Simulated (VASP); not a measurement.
Method: LDA (Ceperley-Alder, Perdew-Zunger), VASP's LDA PAW potentials (set 64) (plane waves; VASP).

A VASP calculation is set up with these files.

POSCAR:
```
CdSe
1
    8.8563140000     0.0000000000     0.0000000000
   -2.2140780000     3.8348960000     0.0000000000
    0.0000000000     0.0000000000    14.4966500000
Cd Se
8 8
Direct
  0.0000000000   0.0000000000   0.0000000000
  0.5000000000   0.0000000000   0.0000000000
  0.0000000000   0.0000000000   0.5000000000
  0.5000000000   0.0000000000   0.5000000000
  0.3333340000   0.3333330000   0.7501800000
  0.8333340000   0.3333330000   0.7501800000
  0.1666660000   0.6666670000   0.2501800000
  0.6666660000   0.6666670000   0.2501800000
  0.0000000000   0.0000000000   0.8121600000
  0.5000000000   0.0000000000   0.8121600000
  0.0000000000   0.0000000000   0.3121600000
  0.5000000000   0.0000000000   0.3121600000
  0.3333340000   0.3333330000   0.5632900000
  0.8333340000   0.3333330000   0.5632900000
  0.1666660000   0.6666670000   0.0632900000
  0.6666660000   0.6666670000   0.0632900000
```

**INCAR**
```
! general
SYSTEM  = CdSe
PREC    = Accurate
ENCUT   = 300   ! plane-wave cut-off (eV)
LREAL   = Auto
LASPH   = .TRUE.   ! aspherical one-centre terms

! electronic loop
EDIFF   = 1E-6
NELM    = 100
ALGO    = Normal
LMAXMIX = 4

! smearing
ISMEAR  = -1
SIGMA   = 0.136   ! width (eV)

! ions
ISIF    = 2

! output
LWAVE   = .FALSE.
LCHARG  = .FALSE.
```

**KPOINTS**
```
Automatic mesh
0
Gamma
4 8 2
0 0 0
```

POTCAR, in this order: Cd Se (LDA.64 set). Program: vasp_std.

Output of the run:

File OUTCAR:
```
 ion  position               nearest neighbor table
   1  0.000  0.000  0.000-  15 2.72  15 2.72  16 2.72   9 2.72
   2  0.500  0.000  0.000-  16 2.72  16 2.72  15 2.72  10 2.72
   3  0.000  0.000  0.500-  14 2.72  14 2.72  13 2.72  11 2.72
   4  0.500  0.000  0.500-  13 2.72  13 2.72  14 2.72  12 2.72
   5  0.333  0.333  0.750-  13 2.71  10 2.71  10 2.71   9 2.71
   6  0.833  0.333  0.750-  14 2.71   9 2.71   9 2.71  10 2.71
   7  0.167  0.667  0.250-  15 2.71  11 2.71  11 2.71  12 2.71
   8  0.667  0.667  0.250-  16 2.71  12 2.71  12 2.71  11 2.71
   9  0.000  0.000  0.812-   6 2.71   6 2.71   5 2.71   1 2.72
  10  0.500  0.000  0.812-   5 2.71   5 2.71   6 2.71   2 2.72
  11  0.000  0.000  0.312-   7 2.71   7 2.71   8 2.71   3 2.72
  12  0.500  0.000  0.312-   8 2.71   8 2.71   7 2.71   4 2.72
  13  0.333  0.333  0.563-   5 2.71   4 2.72   4 2.72   3 2.72
  14  0.833  0.333  0.563-   6 2.71   3 2.72   3 2.72   4 2.72
  15  0.167  0.667  0.063-   7 2.71   1 2.72   1 2.72   2 2.72
  16  0.667  0.667  0.063-   8 2.71   2 2.72   2 2.72   1 2.72
  LATTYP: Found a simple orthorhombic cell.
 ALAT       =     4.4281563569
 B/A-ratio  =     1.7320511057
 C/A-ratio  =     3.2737439313
 Subroutine PRICEL returns following result:
  LATTYP: Found a hexagonal cell.
 ALAT       =     4.4281570000
 C/A-ratio  =     3.2737434558
 Subroutine GETGRP returns: Found  4 space group operations
The static configuration has the point symmetry C_1h.
 The point group associated with its full space group is C_2v.
The dynamic configuration has the point symmetry C_1h.
 Subroutine INISYM returns: Found  4 space group operations
 Subroutine IBZKPT returns following result:
 Found     26 irreducible k-points:

 Following reciprocal coordinates:
            Coordinates               Weight
  0.000000  0.000000  0.000000      1.000000
  0.250000  0.000000  0.000000      2.000000
  0.500000  0.000000  0.000000      1.000000
  0.000000  0.125000  0.000000      4.000000
  0.250000  0.125000  0.000000      4.000000
...
```

OSZICAR:
```
       N       E                     dE             d eps       ncg     rms          rms(c)
DAV:   1     0.746363283352E+03    0.74636E+03   -0.50294E+04  4544   0.967E+02
DAV:   2    -0.639333863100E+01   -0.75276E+03   -0.73235E+03  5060   0.288E+02
DAV:   3    -0.553773107648E+02   -0.48984E+02   -0.48519E+02  5066   0.709E+01
DAV:   4    -0.561643807814E+02   -0.78707E+00   -0.78450E+00  4950   0.826E+00
DAV:   5    -0.561777793762E+02   -0.13399E-01   -0.13390E-01  5020   0.912E-01    0.157E+01
DAV:   6    -0.533196051194E+02    0.28582E+01   -0.64132E+00  5050   0.119E+01    0.124E+01
DAV:   7    -0.531458589021E+02    0.17375E+00   -0.21127E+00  4852   0.393E+00    0.395E+00
DAV:   8    -0.531009025408E+02    0.44956E-01   -0.30801E-01  4832   0.260E+00    0.662E-01
DAV:   9    -0.530989346549E+02    0.19679E-02   -0.36506E-02  4730   0.112E+00    0.216E-01
DAV:  10    -0.530984188644E+02    0.51579E-03   -0.19883E-03  5172   0.295E-01    0.975E-02
DAV:  11    -0.530985886787E+02   -0.16981E-03   -0.14299E-03  4756   0.150E-01    0.614E-02
DAV:  12    -0.530984733158E+02    0.11536E-03   -0.68802E-04  4890   0.127E-01    0.173E-02
DAV:  13    -0.530984853696E+02   -0.12054E-04   -0.81226E-05  4738   0.228E-02    0.141E-02
DAV:  14    -0.530984761942E+02    0.91754E-05   -0.36213E-05  4788   0.251E-02    0.349E-03
DAV:  15    -0.530984765711E+02   -0.37691E-06   -0.36311E-06  3562   0.612E-03
   1 F= -.53098477E+02 E0= -.53087036E+02  d E =-.228812E-01
```

File OUTCAR:
```
------------------------ aborting loop because EDIFF is reached ----------------------------------------
  FORCE on cell =-STRESS in cart. coord.  units (eV):
  Direction    XX          YY          ZZ          XY          YZ          ZX
  --------------------------------------------------------------------------------------
  Total      -15.8135998    -15.8113177    -16.0311876     -0.0019752      0.0000000      0.0000000
  in kB      -51.4596793    -51.4522530    -52.1677406     -0.0064275      0.0000000      0.0000000
  external PRESSURE =     -51.6932243 kB  Pullay stress =       0.0000000 kB
  volume of cell :      492.35
      direct lattice vectors                 reciprocal lattice vectors
     8.856314000  0.000000000  0.000000000     0.112913792  0.065190801  0.000000000
    -2.214078000  3.834896000  0.000000000     0.000000000  0.260763265  0.000000000
     0.000000000  0.000000000 14.496650000     0.000000000  0.000000000  0.068981454
  FREE ENERGIE OF THE ION-ELECTRON SYSTEM (eV)
  ---------------------------------------------------
  free  energy   TOTEN  =       -53.0984765711 eV

  energy  without entropy=      -53.0755953818  energy(sigma->0) =      -53.08703598
```
(Selected blocks of OUTCAR.)

File OUTCAR:
```
 val. band max:        0.3228962994   @ k =   0.0000   0.0000   0.0000

 cond. band min:       1.3685337449   @ k =   0.0000   0.1250   0.0000


 Fermi energy:         0.5409018156

 k-point     1 :       0.0000    0.0000    0.0000
  band No.  band energies     occupation
      1     -12.0668      2.00000
      2     -11.9240      2.00000
      3     -11.9028      2.00000
      4     -11.7618      2.00000
      5     -11.7594      2.00000
      6     -11.7182      2.00000
      7     -11.7021      2.00000
      8     -11.6622      2.00000
      9      -7.5348      2.00000
     10      -7.5315      2.00000
     11      -7.5315      2.00000
     12      -7.5099      2.00000
     13      -7.5099      2.00000
     14      -7.4845      2.00000
     15      -7.4845      2.00000
     16      -7.4668      2.00000
     17      -7.4668      2.00000
     18      -7.4626      2.00000
     19      -7.4593      2.00000
     20      -7.4422      2.00000
     21      -7.4226      2.00000
     22      -7.4068      2.00000
     23      -7.3887      2.00000
     24      -7.3660      2.00000
     25      -7.3575      2.00000
     26      -7.3417      2.00000
     27      -7.3400      2.00000
     28      -7.3312      2.00000
     29      -7.3276      2.00000
     30      -7.2777      2.00000
     31      -7.2548      2.00000
     32      -7.2548      2.00000
     33      -7.2529      2.00000
     34      -7.2529      2.00000
     35      -7.2390      2.00000
     36      -7.2288      2.00000
     37      -7.2288      2.00000
     38      -7.2276      2.00000
     39      -7.2241      2.00000
     40      -7.2213      2.00000
     41      -7.2213      2.00000
     42      -7.2103      2.00000
     43      -7.1960      2.00000
     44      -7.0238      2.00000
     45      -7.0151      2.00000
     46      -7.0008      2.00000
     47      -6.9726      2.00000
     48      -6.9503      2.00000
     49      -3.8677      2.00000
     50      -3.8491      2.00000
     51      -3.7664      2.00000
...
```

The difference between the printed "val. band max" and "cond. band min" is not a band gap here: the two lines only give the highest mostly filled and the lowest mostly empty level. The 144 electrons would fill 72 bands, but with this broad smearing the Fermi level lies above band 73 at Γ, so that this conduction level counts as filled. That is an effect of the smearing and doesn't show a metal. The gap to read is the one between the top of band 72 and the bottom of band 73, which is small here: LDA underestimates gaps, and the cell here is stretched, as its negative pressure shows.

At this cut-off the stress carries a Pulay error, which pulls relaxed volumes low.

The structure was generated: CdSe was put into an ordered model structure, which need not be its known phase. The cell was not relaxed at this level. The run is one of a series of settings (against the base run: LREAL = Auto, and a 2×1×1 supercell with the mesh divided to match, from 8×8×2 to 4×8×2), some of them coarse on purpose.
